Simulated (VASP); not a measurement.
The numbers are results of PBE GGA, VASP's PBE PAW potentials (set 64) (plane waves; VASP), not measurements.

Input for VASP

### KPOINTS
```
kpoints
0
gamma
 10 10 6
0 0 0
```

**POSCAR**
```
Lu
1
    1.7130750000    -2.9671330000     0.0000000000
    1.7130750000     2.9671330000     0.0000000000
    0.0000000000     0.0000000000     5.4328950000
Lu
2
Direct
  0.3468500000   0.6806650000   0.2448900000
  0.6531500000   0.3193350000   0.7551100000
```

**INCAR**
```
ISMEAR=-1   ! Fermi-Dirac
LMAXMIX=6   ! l cut-off of mixed one-centre charges
ENCUT=300
LASPH=.TRUE.
GGA=PE
SIGMA=0.1
LREAL=.FALSE.
ISIF=2   ! forces and stress, cell fixed
PREC=Accurate
LCHARG=.FALSE.
SYSTEM=Lu
LWAVE=.FALSE.
NELM=100
EDIFF=1E-6
ALGO=Normal   ! blocked Davidson
```

POTCAR, in this order: Lu_3 (PBE.64 set). Program: vasp_std.

Output of the run:

File OSZICAR:
```
       N       E                     dE             d eps       ncg     rms          rms(c)
DAV:   1     0.326160423258E+02    0.32616E+02   -0.71177E+03 15008   0.127E+03
DAV:   2    -0.704729660536E+01   -0.39663E+02   -0.38508E+02 13206   0.601E+02
DAV:   3    -0.879692740054E+01   -0.17496E+01   -0.16613E+01 13108   0.526E+01
DAV:   4    -0.889783309409E+01   -0.10091E+00   -0.92447E-01 14190   0.904E+00
DAV:   5    -0.890152026606E+01   -0.36872E-02   -0.36512E-02 13029   0.188E+00    0.265E+01
DAV:   6    -0.889452165661E+01    0.69986E-02   -0.48142E-02 13478   0.573E+00    0.157E+01
DAV:   7    -0.890687262465E+01   -0.12351E-01   -0.57989E-02 12657   0.531E+00    0.441E-01
DAV:   8    -0.890690591411E+01   -0.33289E-04   -0.33833E-03 13254   0.723E-01    0.195E-01
DAV:   9    -0.890679650215E+01    0.10941E-03   -0.66431E-04 13187   0.400E-01    0.295E-02
DAV:  10    -0.890679438301E+01    0.21191E-05   -0.44830E-05 12802   0.101E-01    0.700E-03
DAV:  11    -0.890679332365E+01    0.10594E-05   -0.11091E-06  7420   0.321E-02    0.738E-03
DAV:  12    -0.890679349432E+01   -0.17066E-06   -0.39027E-07  6832   0.354E-02
   1 F= -.89067935E+01 E0= -.88547364E+01  d E =-.104114E+00
```

### OUTCAR
```
------------------------ aborting loop because EDIFF is reached ----------------------------------------
  FORCE on cell =-STRESS in cart. coord.  units (eV):
  Direction    XX          YY          ZZ          XY          YZ          ZX
  --------------------------------------------------------------------------------------
  Total        1.3144434      1.3153971      0.9324907      0.1383332     -0.0031172     -0.0365583
  in kB       38.1309636     38.1586292     27.0508172      4.0129372     -0.0904270     -1.0605286
  external PRESSURE =      34.4468033 kB  Pullay stress =       0.0000000 kB
  volume of cell :       55.23
      direct lattice vectors                 reciprocal lattice vectors
     1.713075000 -2.967133000  0.000000000     0.291872802 -0.168512837  0.000000000
     1.713075000  2.967133000  0.000000000     0.291872802  0.168512837  0.000000000
     0.000000000  0.000000000  5.432895000     0.000000000  0.000000000  0.184063929
 POSITION                                       TOTAL-FORCE (eV/Angst)
 -----------------------------------------------------------------------------------
      1.76021      0.99047      1.33046        -0.148567     -0.010742      0.279529
      1.66594     -0.99047      4.10243         0.148567      0.010742     -0.279529
 -----------------------------------------------------------------------------------
    total drift:                               -0.000000     -0.000000      0.000000
  FREE ENERGIE OF THE ION-ELECTRON SYSTEM (eV)
  ---------------------------------------------------
  free  energy   TOTEN  =        -8.9067934943 eV

  energy  without entropy=       -8.8026793502  energy(sigma->0) =       -8.85473642
```
(Selected blocks of OUTCAR.)

At this cut-off the stress carries a Pulay error, which pulls relaxed volumes low.

The structure is a typed Lu crystal (P6_3/mmc). The cell was not relaxed at this level, atoms are displaced from their ideal sites.
